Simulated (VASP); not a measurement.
Calculation: PBE GGA, VASP's PBE PAW potentials (set 64) (plane waves; VASP 6.6.1).

VASP ran on this input.

**KPOINTS**
```
Regular mesh
0
Gamma
  3 3 3
0 0 0
```

INCAR:
```
SYSTEM = FeGe
PREC = Accurate; ENCUT = 300; LREAL = F
LASPH = T
EDIFF = 1E-6; NELM = 100; ALGO = Normal
LMAXMIX = 4
ISMEAR = 0; SIGMA = 0.272
GGA = PE
ISPIN = 2
ISIF = 2
LWAVE = F; LCHARG = F; LORBIT = 11
```

**POSCAR**
```
FeGe
4.715810
  1.0000000000   0.0000000000   0.0000000000
  0.0000000000   1.0000000000   0.0000000000
  0.0000000000   0.0000000000   1.0000000000
Fe Ge
4 4
Cart
  0.1347600000   0.1347600000   0.1347600000
  0.3652400000   0.8652400000   0.6347600000
  0.6347600000   0.3652400000   0.8652400000
  0.8652400000   0.6347600000   0.3652400000
  0.8449700000   0.8449700000   0.8449700000
  0.6550300000   0.1550300000   0.3449700000
  0.3449700000   0.6550300000   0.1550300000
  0.1550300000   0.3449700000   0.6550300000
```

POTCAR, in this order: Fe Ge_d (PBE.64 set). Program: vasp_std. The INCAR's line for the spin-polarised start is left out here.

The resulting files:

OSZICAR:
```
       N       E                     dE             d eps       ncg     rms          rms(c)
DAV:   1     0.760748493795E+03    0.76075E+03   -0.25685E+04  1168   0.280E+03
DAV:   2     0.940332948467E+02   -0.66672E+03   -0.62935E+03   960   0.672E+02
DAV:   3    -0.463028370498E+02   -0.14034E+03   -0.13184E+03   968   0.196E+02
DAV:   4    -0.552281062002E+02   -0.89253E+01   -0.87674E+01  1096   0.590E+01
DAV:   5    -0.553961558504E+02   -0.16805E+00   -0.16766E+00  1088   0.866E+00    0.269E+01
DAV:   6    -0.615293831573E+02   -0.61332E+01   -0.58526E+01  1136   0.679E+01    0.315E+01
DAV:   7    -0.517943443577E+02    0.97350E+01   -0.27476E+01  1088   0.512E+01    0.640E+00
DAV:   8    -0.520124293490E+02   -0.21808E+00   -0.24092E+00  1056   0.640E+00    0.342E+00
DAV:   9    -0.519554494961E+02    0.56980E-01   -0.17760E-01  1144   0.311E+00    0.129E+00
DAV:  10    -0.519452274192E+02    0.10222E-01   -0.22524E-02  1128   0.101E+00    0.482E-01
DAV:  11    -0.519444144397E+02    0.81298E-03   -0.35155E-03  1168   0.439E-01    0.184E-01
DAV:  12    -0.519444785821E+02   -0.64142E-04   -0.53975E-04  1052   0.170E-01    0.659E-02
DAV:  13    -0.519444841445E+02   -0.55624E-05   -0.66935E-05  1232   0.529E-02    0.348E-02
DAV:  14    -0.519444891861E+02   -0.50415E-05   -0.24041E-05  1016   0.276E-02    0.156E-02
DAV:  15    -0.519444904623E+02   -0.12763E-05   -0.35600E-06   892   0.151E-02    0.675E-03
DAV:  16    -0.519444909065E+02   -0.44414E-06   -0.24491E-07   516   0.421E-03
   1 F= -.51944491E+02 E0= -.51816059E+02  d E =-.256863E+00  mag=     4.5308
```

**OUTCAR**
```
------------------------ aborting loop because EDIFF is reached ----------------------------------------
  FORCE on cell =-STRESS in cart. coord.  units (eV):
  Direction    XX          YY          ZZ          XY          YZ          ZX
  --------------------------------------------------------------------------------------
  Total       -3.7927092     -3.7927092     -3.7927092      0.0000000     -0.0000000     -0.0000000
  in kB      -57.9417003    -57.9417003    -57.9417003      0.0000000     -0.0000000     -0.0000000
  external PRESSURE =     -57.9417003 kB  Pullay stress =       0.0000000 kB
  volume of cell :      104.87
      direct lattice vectors                 reciprocal lattice vectors
     4.715810000  0.000000000  0.000000000     0.212052648  0.000000000  0.000000000
     0.000000000  4.715810000  0.000000000     0.000000000  0.212052648  0.000000000
     0.000000000  0.000000000  4.715810000     0.000000000  0.000000000  0.212052648
 POSITION                                       TOTAL-FORCE (eV/Angst)
 -----------------------------------------------------------------------------------
      0.63550      0.63550      0.63550        -0.022203     -0.022203     -0.022203
      1.72240      4.08031      2.99341         0.022203      0.022203     -0.022203
      2.99341      1.72240      4.08031        -0.022203      0.022203      0.022203
      4.08031      2.99341      1.72240         0.022203     -0.022203      0.022203
      3.98472      3.98472      3.98472        -0.194928     -0.194928     -0.194928
      3.08900      0.73109      1.62681         0.194928      0.194928     -0.194928
      1.62681      3.08900      0.73109        -0.194928      0.194928      0.194928
      0.73109      1.62681      3.08900         0.194928     -0.194928      0.194928
 -----------------------------------------------------------------------------------
    total drift:                                0.000000     -0.000005     -0.000000
  FREE ENERGIE OF THE ION-ELECTRON SYSTEM (eV)
  ---------------------------------------------------
  free  energy   TOTEN  =       -51.9444909065 eV

  energy  without entropy=      -51.6876275993  energy(sigma->0) =      -51.81605925

 total charge

# of ion       s       p       d       tot
------------------------------------------
    1        0.369   0.473   6.423   7.265
    2        0.369   0.473   6.423   7.265
    3        0.369   0.473   6.423   7.265
    4        0.369   0.473   6.423   7.265
    5        1.119   1.212  10.107  12.438
    6        1.119   1.212  10.107  12.438
    7        1.119   1.212  10.107  12.438
    8        1.119   1.212  10.107  12.438
--------------------------------------------------
tot          5.953   6.740  66.120  78.814

 magnetization (x)

# of ion       s       p       d       tot
------------------------------------------
    1       -0.000  -0.009   1.275   1.267
    2       -0.000  -0.009   1.275   1.267
    3       -0.000  -0.009   1.275   1.267
    4       -0.000  -0.009   1.275   1.267
    5       -0.010  -0.072  -0.007  -0.089
    6       -0.010  -0.072  -0.007  -0.089
    7       -0.010  -0.072  -0.007  -0.089
    8       -0.010  -0.072  -0.007  -0.089
--------------------------------------------------
tot         -0.043  -0.321   5.074   4.711
```
(Selected blocks of OUTCAR.)

**OUTCAR**
```
 val. band max:        7.8163271794   @ k =   0.3333   0.3333   0.3333

 cond. band min:       7.8845371414   @ k =   0.3333   0.0000   0.0000


 Fermi energy:         7.8695503347

 spin component 1

 k-point     1 :       0.0000    0.0000    0.0000
  band No.  band energies     occupation
      1     -16.8340      1.00000
      2     -16.8340      1.00000
      3     -16.8340      1.00000
      4     -16.7984      1.00000
      5     -16.7984      1.00000
      6     -16.7984      1.00000
      7     -16.7762      1.00000
      8     -16.7762      1.00000
      9     -16.7762      1.00000
     10     -16.7550      1.00000
     11     -16.7550      1.00000
     12     -16.7517      1.00000
     13     -16.7285      1.00000
     14     -16.7285      1.00000
     15     -16.7285      1.00000
     16     -16.7251      1.00000
     17     -16.7251      1.00000
     18     -16.7060      1.00000
     19     -16.7060      1.00000
     20     -16.7060      1.00000
     21      -5.2660      1.00000
     22      -0.5032      1.00000
     23      -0.5032      1.00000
     24      -0.5032      1.00000
     25       3.0343      1.00000
     26       3.0343      1.00000
     27       3.0343      1.00000
     28       4.4422      1.00000
     29       4.4422      1.00000
     30       4.4422      1.00000
     31       4.8993      1.00000
     32       5.0493      1.00000
     33       5.0493      1.00000
     34       5.2592      1.00000
     35       5.2592      1.00000
     36       5.2592      1.00000
     37       5.8447      1.00000
     38       5.8447      1.00000
     39       5.8447      1.00000
     40       6.9484      1.00000
     41       6.9484      1.00000
     42       6.9687      1.00000
     43       6.9687      1.00000
     44       6.9687      1.00000
     45       7.4567      0.98409
     46       7.4567      0.98409
     47       7.4567      0.98409
     48       9.4775      0.00000
     49       9.4775      0.00000
...
```

At this cut-off the stress carries a Pulay error, which pulls relaxed volumes low. The run has a spin-polarised start.

The structure comes from a computed database's FeGe entry; how it stands against other phases isn't given here. The cell was not relaxed at this level. The k-mesh is coarse (spacing up to 0.44 per Å, 2π included), so the numbers may not be converged in it.
